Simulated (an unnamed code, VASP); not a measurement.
# Cross-check of ZrPtSe3S (1T-PtSe2 under 1T-ZrSSe, AC) between VASP and the unnamed code, part 2 of 2

Aim: how closely do two programs agree when they are given the same cell, functional and k mesh? Of the first pair: The structure shown is the start of the unnamed-code relaxation below; VASP solves that cell, so the two are compared at the walk's first step.

VASP 6.6.1 and the unnamed code.

So far: Starting point; the unnamed code: relaxation, PBE with D3(BJ); VASP: single point, PBE with D3(BJ), start cell, pair 1.

## Step 3: VASP: single point, PBE with D3(BJ), start cell, pair 1 (continued)

Level of this step: PBE with D3(BJ); plane waves and PAW (Se, Pt, Zr_sv, S) (VASP).

Numbers of over 12 decimals in the logs are rounded to 6 here.

Parts of OUTCAR (step 3):

```text
ion  position               nearest neighbor table
   1  0.667  0.333  0.410-   4 2.44   4 2.44   4 2.44
   2  0.333  0.667  0.457-   4 2.44   4 2.44   4 2.44
   3  0.333  0.667  0.521-   5 2.80   5 2.80   5 2.80
   4  0.000  0.000  0.434-   1 2.44   1 2.44   2 2.44   2 2.44   1 2.44   2 2.44
   5  0.667  0.333  0.558-   6 2.65   6 2.65   6 2.65   3 2.80   3 2.80   3 2.80
   6  0.000  0.000  0.590-   5 2.65   5 2.65   5 2.65

  LATTYP: Found a hexagonal cell.
 ALAT       =     3.7450000000
 C/A-ratio  =    12.9158814419

 Subroutine GETGRP returns: Found  6 space group operations
 (whereof  6 operations were pure point group operations)

The static configuration has the point symmetry C_3v.

 Found     19 irreducible k-points:

   k-points           NKPTS =     19   k-points in BZ     NKDIM =     19   number of bands    NBANDS=     29

   dimension x,y,z NGX =    24 NGY =   24 NGZ =  320
   dimension x,y,z NGXF=    48 NGYF=   48 NGZF=  640

   ENCUT  =  400.0 eV  29.40 Ry    5.42 a.u.   6.11  6.11 78.88*2*pi/ulx,y,z

   NELECT =      46.0000    total number of electrons

 k-points in reciprocal lattice and weights: Automatic mesh
   0.00000000  0.00000000  0.00000000       0.007
   0.08333333 -0.00000000  0.00000000       0.042
   0.16666667  0.00000000  0.00000000       0.042
   0.25000000 -0.00000000  0.00000000       0.042
   0.33333333  0.00000000  0.00000000       0.042
   0.41666667 -0.00000000  0.00000000       0.042
   0.50000000 -0.00000000  0.00000000       0.021
   0.08333333  0.08333333  0.00000000       0.042
   0.16666667  0.08333333  0.00000000       0.083
[...]
0.33333333  0.25000000  0.00000000       0.083
   0.33333333  0.33333333  0.00000000       0.014

 dipolmoment           0.000000      0.000000      0.041088 electrons x Angstroem

 average (electrostatic) potential at core
       1 -61.7534       2 -61.8389       3 -60.6430       4 -77.9445       5 -87.7471
       6 -94.0019

 E-fermi :  -2.8051

 k-point     1 :       0.0000    0.0000    0.0000
  band No.  band energies     occupation
    ...
     19      -3.8949      2.00000
     20      -3.8949      2.00000
     21      -3.4097      1.99999
     22      -3.1677      1.99858
     23      -3.1677      1.99858
     24      -1.9045      0.00000
     25      -1.9045      0.00000
     26      -1.4952      0.00000
     27      -0.2779      0.00000
     28      -0.2779      0.00000
    ...

 k-point     2 :       0.0833   -0.0000    0.0000
  band No.  band energies     occupation
    ...
     19      -3.9113      2.00000
     20      -3.8432      2.00000
     21      -3.6593      2.00000
     22      -3.3631      1.99997
     23      -3.2249      1.99955
     24      -1.8820      0.00000
     25      -1.6864      0.00000
     26      -1.3292      0.00000
     27      -0.8054      0.00000
     28      -0.4158      0.00000
    ...

 k-point     3 :       0.1667    0.0000    0.0000
  band No.  band energies     occupation
    ...
     19      -4.4568      2.00000
     20      -4.0488      2.00000
     21      -3.7744      2.00000
     22      -3.6973      2.00000
     23      -3.0063      1.96486
     24      -2.0266      0.00000
     25      -1.7373      0.00000
     26      -1.2953      0.00000
     27      -0.9843      0.00000
     28      -0.6351      0.00000
    ...

 Edisp (eV)   -1.97071

  Total       1.44352     1.44352     1.42102     0.00000     0.00000     0.00000
  in kB       3.93661     3.93661     3.87525     0.00000     0.00000     0.00000
  external pressure =        3.92 kB  Pullay stress =        0.00 kB

  energy-cutoff  :      400.00
  volume of cell :      587.50
      direct lattice vectors                 reciprocal lattice vectors
     3.745000000  0.000000000  0.000000000     0.267022697  0.154165632  0.000000000
    -1.872500000  3.243265000  0.000000000     0.000000000  0.308331265  0.000000000
     0.000000000  0.000000000 48.369976000     0.000000000  0.000000000  0.020673982

 POSITION                                       TOTAL-FORCE (eV/Angst)
 -----------------------------------------------------------------------------------
      1.87250      1.08109     19.85000        -0.000000     -0.000000     -2.171557
     -0.00000      2.16218     22.11772         0.000000     -0.000000      1.768817
     -0.00000      2.16218     25.21772         0.000000     -0.000000      1.697911
      0.00000      0.00000     20.98386         0.000000     -0.000000      0.057061
      1.87250      1.08109     26.99240        -0.000000      0.000000     -0.014107
      0.00000      0.00000     28.51998         0.000000     -0.000000     -1.338126
 -----------------------------------------------------------------------------------
    total drift:                               -0.000000      0.000462     -0.001163

  FREE ENERGIE OF THE ION-ELECTRON SYSTEM (eV)
  ---------------------------------------------------
  free  energy   TOTEN  =       -36.0583018365 eV

  energy  without entropy=      -36.0530995678  energy(sigma->0) =      -36.05570070

 vacuum level on the upper side and lower side of the slab         2.786         2.174

 total charge
# of ion       s       p       d       tot
------------------------------------------
    1        1.477   2.298   0.078   3.853
    2        1.488   2.285   0.081   3.854
    3        1.472   2.338   0.026   3.837
    4        0.724   0.821   8.091   9.636
    5        2.158   5.997   1.376   9.532
    6        1.346   2.361   0.000   3.708
--------------------------------------------------
tot          8.665  16.101   9.653  34.419

[... 3 further parts left out ...]
```

## Step 4: Comparison

Known differences besides the potentials themselves: the unnamed code cuts the interaction across the vacuum, VASP repeats the sheet with a dipole correction (LDIPOL); the data sets hold 84 valence electrons in the unnamed code (on its default PAW (the set named soft_2) files) and 46 in VASP; the cutoff is 420 eV in the unnamed code and 400 eV in VASP. Total energies have different zeros and are not compared.

Forces (eV/Å; atoms numbered as in POSCAR):

| atom | unnamed code x, y, z | VASP x, y, z |
| --- | --- | --- |
| Se1 | 0.000, 0.000, -2.164 | 0.000, 0.000, -2.172 |
| Se2 | 0.000, 0.000, 1.760 | 0.000, 0.000, 1.769 |
| Se3 | 0.000, 0.000, 1.712 | 0.000, 0.000, 1.698 |
| Pt4 | 0.000, 0.000, 0.058 | 0.000, 0.000, 0.057 |
| Zr5 | 0.000, 0.000, -0.018 | 0.000, 0.000, -0.014 |
| S6 | 0.000, 0.000, -1.347 | 0.000, 0.000, -1.338 |

The forces differ by 4.9 meV/Å r.m.s., which is 0.6 % of the r.m.s. force of 0.834 eV/Å (both taken over all components). Where the cell holds vacuum, a pressure given here is an average over it and none of the material.

## Step 5: unnamed code: relaxation, PBE with D3(BJ)

This run makes the geometry at which the two programs are then compared.

The structure compared here is the end of the unnamed-code relaxation.

This is the run of step 2 again, met here at its other cell.

## Step 6: VASP: single point, PBE with D3(BJ), relaxed cell, pair 2

The same cell, functional, mesh and smearing now go to VASP, with its own data sets.

File INCAR:

```
SYSTEM = ZrPtSe3S
PREC = Accurate
ENCUT = 400
EDIFF = 1E-06
NELM = 120
ISMEAR = -1
SIGMA = 0.05
LREAL = .FALSE.
ALGO = Normal
GGA = PE
IVDW = 12
NBANDS = 29
LASPH = .TRUE.
LORBIT = 11
LWAVE = .FALSE.
LCHARG = .FALSE.
ISIF = 2
LDIPOL = .TRUE.
IDIPOL = 3
DIPOL = 0.5 0.5 0.495
LVHAR = .TRUE.
GGA_COMPAT = .FALSE.
EFERMI = MIDGAP
NELMDL = -8
KPAR = 2
```

File POSCAR:

```
ZrPtSe3S
1.0
    3.7012255707      0.0000000000      0.0000000000
   -1.8506127854      3.2053553694      0.0000000000
    0.0000000000      0.0000000000     48.3699755765
Se Pt Zr S
3 1 1 1
Direct
    0.6666666667      0.3333333333      0.4014271638
    0.3333333333      0.6666666667      0.4562613084
    0.3333333333      0.6666666667      0.5289812114
    0.0000000000      0.0000000000      0.4288928857
    0.6666666667      0.3333333333      0.5629464442
    0.0000000000      0.0000000000      0.5919632035
```

File KPOINTS:

```
Automatic mesh
0
Gamma
12 12 1
0 0 0
```

Potentials, in the order of the species: Se, Pt, Zr_sv and S (PBE family, release 64).

Launch:

```console
mpirun -np 2 vasp_std
```

Output:

```text
[... set-up lines as in an earlier step ...]
 entering main loop
       N       E                     dE             d eps       ncg     rms          rms(c)
DAV:   1     0.331195642858E+03    0.33120E+03   -0.15413E+04  1366   0.951E+02
DAV:   2     0.832322376614E+01   -0.32287E+03   -0.31510E+03  1617   0.218E+02
DAV:   3    -0.355082130840E+02   -0.43831E+02   -0.43308E+02  1576   0.810E+01
DAV:   4    -0.374110522783E+02   -0.19028E+01   -0.18834E+01  1722   0.157E+01
[...]
DAV:  26    -0.347605061361E+02   -0.86605E-05   -0.21462E-07   797   0.120E-03    0.938E-04
DAV:  27    -0.347605083027E+02   -0.21666E-05   -0.53454E-08   721   0.717E-04    0.362E-04
DAV:  28    -0.347605089620E+02   -0.65930E-06   -0.16843E-08   696   0.442E-04
   1 F= -.36687482E+02 E0= -.36687291E+02  d E =-.382816E-03
```

From OUTCAR (step 6):

```text
 Edisp (eV)   -1.92697

  Total      -0.03531    -0.03531    -0.04498     0.00000    -0.00000     0.00000
  in kB      -0.09859    -0.09859    -0.12559     0.00000    -0.00000     0.00000
  external pressure =       -0.11 kB  Pullay stress =        0.00 kB

 POSITION                                       TOTAL-FORCE (eV/Angst)
 -----------------------------------------------------------------------------------
      1.85061      1.06845     19.41702        -0.000000      0.000000      0.002389
     -0.00000      2.13690     22.06935         0.000000     -0.000000      0.001126
     -0.00000      2.13690     25.58681        -0.000000      0.000000     -0.019159
      0.00000      0.00000     20.74554         0.000000      0.000000     -0.000466
      1.85061      1.06845     27.22971        -0.000000     -0.000000      0.005386
      0.00000      0.00000     28.63325        -0.000000      0.000000      0.010723
 -----------------------------------------------------------------------------------
    total drift:                               -0.000000      0.000000     -0.000177

  FREE ENERGIE OF THE ION-ELECTRON SYSTEM (eV)
  ---------------------------------------------------
  free  energy   TOTEN  =       -36.6874820496 eV

  energy  without entropy=      -36.6870992335  energy(sigma->0) =      -36.68729064

[... 1 part as in an earlier step ...]

[... 2 further parts left out ...]
[key lines of the parts left out:]
E-fermi :  -2.8645
```

## Step 7: Differences

What differs besides the data sets and the points named for the pairs above, as far as they apply: the data sets hold 84 valence electrons in the unnamed code (on its default PAW (the set named soft_2) files) and 46 in VASP. Total energies have different zeros and are not compared.

Compared:

| quantity | unnamed code | VASP | difference |
| --- | --- | --- | --- |
| gap on the k mesh (eV) | 0.591 | 0.589 | +0.002 |

The largest component of a force difference here is 18 meV/Å. A gap on the mesh is an upper bound, since the band edges may lie between its points; neither run holds spin-orbit coupling, which can move the band edges of a compound of Pt. Where the cell holds vacuum, a pressure given here is an average over it and none of the material.

## Step 8: Summary of results

```json
{
  "r.m.s. force difference (single point, PBE with D3(BJ), start cell, pair 1)": "0.59 % of the r.m.s. force",
  "difference in gap on the k mesh (single point, PBE with D3(BJ), relaxed cell, pair 2)": "0.0018 eV"
}
```

The r.m.s. force difference is 0.59 % of the r.m.s. force (single point, PBE with D3(BJ), start cell, pair 1), within the 3 % picked in this series as the mark of a large difference. The data sets hold unlike numbers of valence electrons (84 in the unnamed code and 46 in VASP), so part of the differences may come from the potentials. Such differences can come from data sets, numerical settings and the points named under the comparisons, not from the functional's error against experiment.

[Lines on the potential files, build, host, timing and source positions are cut from VASP's logs without a mark.]

[Logs are printed without paths, hosts, clocks, repeated set-up lines and the standing remarks that a program may print on its own settings, such as how far it seeks lower states.]

[Hosts, paths, dates, database ids (printed as entryN), source tags and the programs' standing remarks are cut or masked in the printed files.]

[VASP runs that did not converge can be left out without a line of their own.]
